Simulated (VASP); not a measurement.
LiI (rock salt): the bulk modulus from VASP (plane waves, PAW) at several levels of theory. Static lattice, third-order Birch-Murnaghan fit over five volumes. The r2SCAN fit is noisy: its pressure derivative B' comes out at 7.9, against about 4.5 at the other levels, so its bulk modulus is rough and its small differences from HSE06 and PBE0 mean nothing.

| level | bulk modulus (GPa) |
|---|---|
| LDA | 25.8 |
| PBE | 19.8 |
| PBEsol | 22.6 |
| r2SCAN | 20.9 |
| HSE06 | 20.7 |
| HSEsol | 23.0 |
| PBE0 | 21.1 |

The cell of the LDA run:

```
CELL_PARAMETERS angstrom
      0.00000     2.90417     2.90417
      2.90417     0.00000     2.90417
      2.90417     2.90417     0.00000
ATOMIC_POSITIONS crystal
  Li 0.00000 0.00000 0.00000
  I  0.50000 0.50000 0.50000
```

Only levels that ran to the end are used. Left out are those held back, those with too coarse a band path, GW runs whose mesh misses a band edge, hybrids' fits of cells that aren't cubic and levels without matching references; a question may draw on a part of the rest.

The compound is LiI in the rock salt structure.
